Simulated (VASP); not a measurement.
Here is the system:

ZrH₂ is taken in the cubic space group Fm-3m (No. 225), the fluorite structure, Pearson symbol cF12. Lattice parameters: a = b = c = 4.7882 Å, α = β = γ = 90.00°. Zr on 4a is surrounded by 8 H at 2.073 Å (cubic). H on 8c is surrounded by 4 Zr at 2.073 Å (tetrahedral). (Neighbours: up to the widest gap in distance over summed covalent radii, below 1.35, at either atom; cation-cation and far metal-metal contacts left out.)
(The calculation used a cell of 3 atoms; values per cell refer to that cell.)

These are r2SCAN meta-GGA, VASP's PBE PAW potentials (set 64) (plane waves; VASP 6.6.1) values and carry that method's errors. Numerical set-up: 480 eV cut-off, 10×10×10 Γ-centred mesh, first-order Methfessel-Paxton smearing of 0.10 eV, potentials Zr_sv H.

Each relaxation starts from this cell, which was not relaxed with r2SCAN: as it stands it is already under a pressure of 0.79 GPa, so the volume changes below are not counted from zero pressure. The relaxations keep the cubic symmetry, so the tetragonal distortion that ZrH₂ is known for could not appear; other phases were not tried.

Question: The cell is relaxed at 2 GPa. What happens?

Answer: The volume per atom goes from 9.15 to 9.07 Å³ (-0.8 %), and the cell becomes a = b = c = 4.7749 Å, α = β = γ = 90.00°, space group Fm-3m.

Question: The cell is relaxed at 30 GPa. What happens?

Answer: The volume per atom goes from 9.15 to 7.86 Å³ (-14.1 %), and the cell becomes a = b = c = 4.552 Å, α = β = γ = 90.00°, space group Fm-3m.

Failed runs are left out, and for metals the shear rows, which the mesh's noise covers.

The structure comes from a computed database's ZrH2 entry (Fm-3m); how it stands against other phases isn't given here.
